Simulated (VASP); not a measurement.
Method: HSE06 screened hybrid, VASP's PBE PAW potentials (set 64) (plane waves; VASP 6.6.1).

VASP ran on this input.

### KPOINTS
```
K-points
0
Gamma
1 1 1
```

INCAR:
```
SYSTEM = C31Si31
PREC = Normal
ENCUT = 400
EDIFF = 1E-5
NELM = 50
ALGO = Normal
LREAL = Auto
LASPH = .TRUE.
ISMEAR = 0
SIGMA = 0.05
GGA = PE
LWAVE = .FALSE.
LCHARG = .FALSE.
NELMIN = 4
ISYM = 0
HFSCREEN = 0.2
AEXX = 0.25
LHFCALC = .TRUE.
PRECFOCK = Fast
ISIF = 0
```

File POSCAR:
```
C31Si31
1.0
  8.7583314355   0.0000000000   0.0000000000
  0.0000000000   8.7583314355   0.0000000000
  0.0000000000   0.0000000000   8.7583314355
Si C
31 31
Cartesian
  4.3772470783   8.7582148630   8.7577210700
  6.5719391203   2.1855032990   8.7442055501
  6.5711086614   8.7423933874   2.1865058565
  0.0040677221   8.7535745221   8.7535511601
  2.1943166976   2.1814130934   8.7513030278
  4.3787895325   4.3783583923   8.7467407613
  6.5770102888   6.5647959942   8.7511040709
  2.1924491927   8.7534201337   2.1811781766
  4.3738505483   2.1566412951   2.1589138097
  6.6009884772   4.3845791005   2.1560782202
  4.3775249810   8.7445745956   4.3791686824
  6.5985006145   2.1596161797   4.3794666803
  6.5751109579   8.7530466075   6.5630536529
  0.0003007296   4.3801179270   0.0000651716
  2.1899287289   6.5675918568   0.0033819088
  0.0149751457   2.1856880131   2.1861841008
  2.2034832540   4.3814187714   2.2124883138
  4.3769113933   6.5544873803   2.2121151545
  8.7566648993   0.0001872172   4.3803241831
  2.2029854769   2.2126580590   4.3821513348
  6.5438429947   6.5537161514   4.3827967766
  2.1898567836   0.0016542474   6.5666668570
  4.3761668686   2.2134930003   6.5533816480
  6.5444162477   4.3807507007   6.5545617744
  0.0051031224   6.5646771174   2.1826037185
  0.0117509140   4.3789695303   4.3792436932
  2.2021424717   6.5565001543   4.3870760842
  0.0042029709   2.1811625658   6.5642577588
  2.2014224571   4.3889729890   6.5559180905
  4.3685490567   6.5558232641   6.5572056195
  8.7558477943   6.5681310845   6.5668973991
  5.4901720838   1.0941225530   1.0953167288
  7.6634922189   3.2673282894   1.0947671759
  7.6626540930   1.0950055417   3.2665716756
  1.0998764317   1.0916850297   1.0892768433
  3.3023505175   3.2898756266   1.1052063712
  5.4678247474   5.4560868124   1.1035399498
  7.6669392336   7.6577147873   1.0904980122
  3.3010778969   1.1047027777   3.2913669830
  7.6516224000   5.4556640407   3.2913398235
  5.4669434911   1.1061826476   5.4540821722
  7.6519442748   3.2905452957   5.4553861993
  7.6656929940   1.0903731700   7.6578713004
  1.0884764395   5.4690303265   1.0892544456
  3.2886676539   7.6696602650   1.0886282976
  1.0973462680   3.2797202940   3.2803466417
  3.1840578262   5.5744614589   3.1959735133
  5.4774078676   7.6594621532   3.2802864510
  1.0874157916   1.0879729484   5.4695397295
  3.1830652524   3.1984343356   5.5748973374
  5.5592372621   5.5734115916   5.5757638052
  7.6688013792   7.6691422465   5.4693044325
  3.2888083731   1.0878952638   7.6677501631
  5.4784758209   3.2793888814   7.6613644952
  7.6703122501   5.4687649894   7.6680894749
  1.0823803211   7.6756855092   3.2872264223
  1.0883456084   5.4780574748   5.4763295628
  3.2796147956   7.6685915892   5.4772101351
  1.0825053525   3.2868821665   7.6742186674
  3.2800172102   5.4768683614   7.6708628531
  5.4704496238   7.6751726126   7.6738663004
  1.0943514862   7.6631072009   7.6632193653
```

POTCAR, in this order: Si C (PBE.64 set). Program: vasp_gam. Read from the step before: WAVECAR.

Output

File OSZICAR:
```
       N       E                     dE             d eps       ncg     rms          rms(c)
DAV:   1    -0.530541602583E+03   -0.53054E+03   -0.96269E+00   312   0.784E+00    0.145E+01
DAV:   2    -0.530604361710E+03   -0.62759E-01   -0.28424E-01   340   0.125E+00    0.105E+01
DAV:   3    -0.530587535617E+03    0.16826E-01   -0.28741E-02   368   0.389E-01    0.624E+00
DAV:   4    -0.530584346424E+03    0.31892E-02   -0.11925E-02   400   0.362E-01    0.376E+00
DAV:   5    -0.530564203885E+03    0.20143E-01   -0.10041E-01   412   0.954E-01    0.218E+00
DAV:   6    -0.530628491445E+03   -0.64288E-01   -0.26968E-01   376   0.411E-01    0.286E+00
DAV:   7    -0.530467720835E+03    0.16077E+00   -0.75715E-01   404   0.274E+00    0.155E+00
DAV:   8    -0.530776681949E+03   -0.30896E+00   -0.33278E+00   356   0.192E+00    0.513E+00
DAV:   9    -0.530279326165E+03    0.49736E+00   -0.27981E+00   396   0.502E+00    0.237E+00
DAV:  10    -0.530980929225E+03   -0.70160E+00   -0.77994E+00   356   0.357E+00    0.553E+00
DAV:  11    -0.530365085672E+03    0.61584E+00   -0.24536E+00   404   0.529E+00    0.268E+00
DAV:  12    -0.530998854569E+03   -0.63377E+00   -0.88641E+00   364   0.419E+00    0.607E+00
DAV:  13    -0.530234879413E+03    0.76398E+00   -0.32297E+00   396   0.556E+00    0.262E+00
DAV:  14    -0.531030677786E+03   -0.79580E+00   -0.10019E+01   356   0.412E+00    0.555E+00
DAV:  15    -0.530448193787E+03    0.58248E+00   -0.22136E+00   388   0.521E+00    0.285E+00
DAV:  16    -0.530923507955E+03   -0.47531E+00   -0.80634E+00   356   0.437E+00    0.603E+00
DAV:  17    -0.530240331237E+03    0.68318E+00   -0.30056E+00   388   0.547E+00    0.259E+00
DAV:  18    -0.531018287432E+03   -0.77796E+00   -0.10109E+01   356   0.404E+00    0.546E+00
DAV:  19    -0.530486042020E+03    0.53225E+00   -0.21002E+00   388   0.514E+00    0.290E+00
DAV:  20    -0.530894285688E+03   -0.40824E+00   -0.74358E+00   356   0.441E+00    0.603E+00
DAV:  21    -0.530224000612E+03    0.67029E+00   -0.29559E+00   388   0.545E+00    0.256E+00
DAV:  22    -0.531026267112E+03   -0.80227E+00   -0.10374E+01   356   0.398E+00    0.541E+00
DAV:  23    -0.530514441897E+03    0.51183E+00   -0.21071E+00   388   0.510E+00    0.295E+00
DAV:  24    -0.530868840640E+03   -0.35440E+00   -0.68063E+00   348   0.445E+00    0.602E+00
DAV:  25    -0.530213862933E+03    0.65498E+00   -0.28827E+00   380   0.542E+00    0.254E+00
DAV:  26    -0.531032561780E+03   -0.81870E+00   -0.10651E+01   356   0.394E+00    0.538E+00
DAV:  27    -0.530538388641E+03    0.49417E+00   -0.22492E+00   368   0.510E+00    0.303E+00
DAV:  28    -0.530843094811E+03   -0.30471E+00   -0.61786E+00   348   0.452E+00    0.596E+00
DAV:  29    -0.530216366329E+03    0.62673E+00   -0.27609E+00   380   0.536E+00    0.254E+00
DAV:  30    -0.531038987342E+03   -0.82262E+00   -0.10926E+01   356   0.391E+00    0.545E+00
DAV:  31    -0.530540203939E+03    0.49878E+00   -0.27402E+00   372   0.520E+00    0.313E+00
DAV:  32    -0.530822463791E+03   -0.28226E+00   -0.59914E+00   348   0.460E+00    0.578E+00
DAV:  33    -0.530262080883E+03    0.56038E+00   -0.25378E+00   388   0.525E+00    0.263E+00
DAV:  34    -0.531036799194E+03   -0.77472E+00   -0.11083E+01   356   0.399E+00    0.570E+00
DAV:  35    -0.530478579953E+03    0.55822E+00   -0.37108E+00   372   0.544E+00    0.321E+00
DAV:  36    -0.530831040297E+03   -0.35246E+00   -0.65624E+00   348   0.458E+00    0.534E+00
DAV:  37    -0.530401831372E+03    0.42921E+00   -0.22683E+00   388   0.501E+00    0.293E+00
DAV:  38    -0.530982231659E+03   -0.58040E+00   -0.10533E+01   348   0.426E+00    0.597E+00
DAV:  39    -0.530359784111E+03    0.62245E+00   -0.42216E+00   396   0.561E+00    0.308E+00
DAV:  40    -0.530890992905E+03   -0.53121E+00   -0.75432E+00   356   0.435E+00    0.493E+00
DAV:  41    -0.530578751405E+03    0.31224E+00   -0.27384E+00   412   0.481E+00    0.340E+00
DAV:  42    -0.530845824198E+03   -0.26707E+00   -0.83852E+00   356   0.458E+00    0.592E+00
DAV:  43    -0.530291225061E+03    0.55460E+00   -0.35721E+00   380   0.550E+00    0.285E+00
DAV:  44    -0.530968975463E+03   -0.67775E+00   -0.90266E+00   356   0.409E+00    0.507E+00
DAV:  45    -0.530642013955E+03    0.32696E+00   -0.44899E+00   380   0.507E+00    0.386E+00
DAV:  46    -0.530726521189E+03   -0.84507E-01   -0.60845E+00   348   0.487E+00    0.532E+00
DAV:  47    -0.530394805620E+03    0.33172E+00   -0.28491E+00   364   0.508E+00    0.305E+00
DAV:  48    -0.531000461184E+03   -0.60566E+00   -0.10544E+01   356   0.423E+00    0.568E+00
DAV:  49    -0.530497753757E+03    0.50271E+00   -0.58417E+00   380   0.562E+00    0.386E+00
DAV:  50    -0.530749684976E+03   -0.25193E+00   -0.59613E+00   356   0.476E+00
   1 F= -.53074968E+03 E0= -.53074967E+03  d E =-.304676E-04
```

OUTCAR:
```
------------------------ aborting loop EDIFF was not reached (unconverged)  ----------------------------
  volume of cell :      671.84
      direct lattice vectors                 reciprocal lattice vectors
     8.758331436  0.000000000  0.000000000     0.114176999  0.000000000  0.000000000
     0.000000000  8.758331436  0.000000000     0.000000000  0.114176999  0.000000000
     0.000000000  0.000000000  8.758331436     0.000000000  0.000000000  0.114176999
 POSITION                                       TOTAL-FORCE (eV/Angst)
 -----------------------------------------------------------------------------------
      4.37725      8.75821      8.75772         0.192244      0.042777     -0.087735
      6.57194      2.18550      8.74421         0.022733      0.005908     -0.015262
      6.57111      8.74239      2.18651         0.067744      0.046774     -0.022466
      0.00407      8.75357      8.75355         0.030968      0.027166     -0.007010
      2.19432      2.18141      8.75130        -0.060321      0.001598     -0.054214
      4.37879      4.37836      8.74674         0.002836     -0.054487     -0.129237
      6.57701      6.56480      8.75110         0.045252      0.034044     -0.053163
      2.19245      8.75342      2.18118        -0.016439      0.163980      0.039078
      4.37385      2.15664      2.15891        -0.129910     -0.195517     -0.037937
      6.60099      4.38458      2.15608         0.215405     -0.027220     -0.048359
      4.37752      8.74457      4.37917         0.002004      0.163495      0.051238
      6.59850      2.15962      4.37947         0.110558     -0.135313      0.091784
      6.57511      8.75305      6.56305         0.046775     -0.042165     -0.032640
      0.00030      4.38012      0.00007        -0.027591     -0.049452     -0.114763
      2.18993      6.56759      0.00338        -0.015012      0.013722     -0.154105
      0.01498      2.18569      2.18618         0.061680      0.023640      0.003381
      2.20348      4.38142      2.21249        -0.498146     -0.786148     -0.347295
      4.37691      6.55449      2.21212         0.800339      0.399594     -0.374804
      8.75666      0.00019      4.38032         0.000380      0.038498      0.317671
      2.20299      2.21266      4.38215        -0.422825     -0.437329     -0.124148
      6.54384      6.55372      4.38280        -0.500398     -0.575469      1.396035
      2.18986      0.00165      6.56667        -0.079181      0.119342     -0.020379
      4.37617      2.21349      6.55338         0.559419     -0.216179      0.167818
      6.54442      4.38075      6.55456        -0.637101      1.164955     -0.632879
      0.00510      6.56468      2.18260        -0.051085      0.067359     -0.007497
      0.01175      4.37897      4.37924         0.075006     -0.037082      0.061231
      2.20214      6.55650      4.38708        -0.548938      0.380026      0.797519
      0.00420      2.18116      6.56426         0.186699     -0.050336      0.016735
      2.20142      4.38897      6.55592        -0.414609      0.334814      0.287729
      4.36855      6.55582      6.55721         1.177215     -0.633419     -0.617817
      8.75585      6.56813      6.56690        -0.006962      0.008534     -0.059952
      5.49017      1.09412      1.09532        -0.004150      0.071996      0.079445
      7.66349      3.26733      1.09477        -0.041988      0.029881      0.070116
      7.66265      1.09501      3.26657        -0.029501      0.030803      0.014719
      1.09988      1.09169      1.08928        -0.013856      0.015105      0.065579
      3.30235      3.28988      1.10521         0.042736     -0.005167      0.072119
      5.46782      5.45609      1.10354        -0.008636     -0.104037      0.040612
      7.66694      7.65771      1.09050        -0.021937     -0.020551      0.000917
      3.30108      1.10470      3.29137        -0.008575     -0.018213     -0.135803
      7.65162      5.45566      3.29134        -0.126665     -0.036823      0.108071
      5.46694      1.10618      5.45408         0.105784     -0.055944     -0.058807
      7.65194      3.29055      5.45539        -0.157468      0.124719     -0.077835
      7.66569      1.09037      7.65787        -0.021306     -0.006438      0.000359
      1.08848      5.46903      1.08925         0.073070      0.036985      0.091991
      3.28867      7.66966      1.08863        -0.228581     -0.050574      0.060022
      1.09735      3.27972      3.28035        -0.074707     -0.060660     -0.166108
      3.18406      5.57446      3.19597        -0.188538     -0.175661      0.093617
      5.47741      7.65946      3.28029         0.017356     -0.077822      0.135822
      1.08742      1.08797      5.46954        -0.052092     -0.062123     -0.169638
      3.18307      3.19843      5.57490        -0.000760      0.262076     -0.526987
      5.55924      5.57341      5.57576         0.635211      0.506047      0.251764
      7.66880      7.66914      5.46930        -0.075628     -0.059037     -0.263498
      3.28881      1.08790      7.66775        -0.137594     -0.008123      0.039527
      5.47848      3.27939      7.66136         0.114278      0.110135      0.012731
      7.67031      5.46876      7.66809        -0.012915     -0.151405      0.030607
      1.08238      7.67569      3.28723         0.038374     -0.073955     -0.094732
      1.08835      5.47806      5.47633        -0.112767      0.130905      0.085013
      3.27961      7.66859      5.47721         0.155602     -0.145851     -0.000393
      1.08251      3.28688      7.67422        -0.044666      0.028603      0.049648
      3.28002      5.47687      7.67086         0.112105      0.087989     -0.039233
      5.47045      7.67517      7.67387        -0.098963     -0.058632     -0.046502
      1.09435      7.66311      7.66322        -0.021960     -0.060338     -0.011701
 -----------------------------------------------------------------------------------
    total drift:                               -0.546080      0.123450     -0.690339
  FREE ENERGIE OF THE ION-ELECTRON SYSTEM (eV)
  ---------------------------------------------------
  free  energy   TOTEN  =      -530.7496849761 eV

  energy  without entropy=     -530.7496545085  energy(sigma->0) =     -530.74966974

  exchange ACFDT corr.  =         0.00000000  see jH, gK, PRB 81, 115126
```
(Selected blocks of OUTCAR.)

stdout:
```
...
DAV:  31    -0.530540203939E+03    0.49878E+00   -0.27402E+00   372   0.520E+00    0.313E+00
DAV:  32    -0.530822463791E+03   -0.28226E+00   -0.59914E+00   348   0.460E+00    0.578E+00
DAV:  33    -0.530262080883E+03    0.56038E+00   -0.25378E+00   388   0.525E+00    0.263E+00
DAV:  34    -0.531036799194E+03   -0.77472E+00   -0.11083E+01   356   0.399E+00    0.570E+00
DAV:  35    -0.530478579953E+03    0.55822E+00   -0.37108E+00   372   0.544E+00    0.321E+00
DAV:  36    -0.530831040297E+03   -0.35246E+00   -0.65624E+00   348   0.458E+00    0.534E+00
DAV:  37    -0.530401831372E+03    0.42921E+00   -0.22683E+00   388   0.501E+00    0.293E+00
DAV:  38    -0.530982231659E+03   -0.58040E+00   -0.10533E+01   348   0.426E+00    0.597E+00
DAV:  39    -0.530359784111E+03    0.62245E+00   -0.42216E+00   396   0.561E+00    0.308E+00
DAV:  40    -0.530890992905E+03   -0.53121E+00   -0.75432E+00   356   0.435E+00    0.493E+00
DAV:  41    -0.530578751405E+03    0.31224E+00   -0.27384E+00   412   0.481E+00    0.340E+00
DAV:  42    -0.530845824198E+03   -0.26707E+00   -0.83852E+00   356   0.458E+00    0.592E+00
DAV:  43    -0.530291225061E+03    0.55460E+00   -0.35721E+00   380   0.550E+00    0.285E+00
DAV:  44    -0.530968975463E+03   -0.67775E+00   -0.90266E+00   356   0.409E+00    0.507E+00
DAV:  45    -0.530642013955E+03    0.32696E+00   -0.44899E+00   380   0.507E+00    0.386E+00
DAV:  46    -0.530726521189E+03   -0.84507E-01   -0.60845E+00   348   0.487E+00    0.532E+00
DAV:  47    -0.530394805620E+03    0.33172E+00   -0.28491E+00   364   0.508E+00    0.305E+00
DAV:  48    -0.531000461184E+03   -0.60566E+00   -0.10544E+01   356   0.423E+00    0.568E+00
DAV:  49    -0.530497753757E+03    0.50271E+00   -0.58417E+00   380   0.562E+00    0.386E+00
DAV:  50    -0.530749684976E+03   -0.25193E+00   -0.59613E+00   356   0.476E+00

 -----------------------------------------------------------------------------
|                                                                             |
|           W    W    AA    RRRRR   N    N  II  N    N   GGGG   !!!           |
|           W    W   A  A   R    R  NN   N  II  NN   N  G    G  !!!           |
|           W    W  A    A  R    R  N N  N  II  N N  N  G       !!!           |
|           W WW W  AAAAAA  RRRRR   N  N N  II  N  N N  G  GGG   !            |
|           WW  WW  A    A  R   R   N   NN  II  N   NN  G    G                |
|           W    W  A    A  R    R  N    N  II  N    N   GGGG   !!!           |
|                                                                             |
|     The electronic self-consistency was not achieved in the given           |
|     number of steps (NELM). The forces and other quantities evaluated       |
|     might not be reliable so examine the results carefully. If you find     |
|     spurious results, we suggest increasing NELM, if you were close to      |
|     convergence or switching to a different ALGO or adjusting the           |
|     density mixing parameters otherwise.                                    |
|                                                                             |
 -----------------------------------------------------------------------------

   1 F= -.53074968E+03 E0= -.53074967E+03  d E =-.304676E-04
```

The run did not converge; its last values are not results.

The supercell is sampled at Γ alone, which is coarse: total energies, pressure and levels can be off, energies of defects by several tenths of an eV.

The cell is a supercell with a defect, built from SiC (zinc blende): vac_Si-vac_C. The cell's shape comes from a PBE relaxation. The run is not spin-polarised, so no state with unpaired spins was tried.
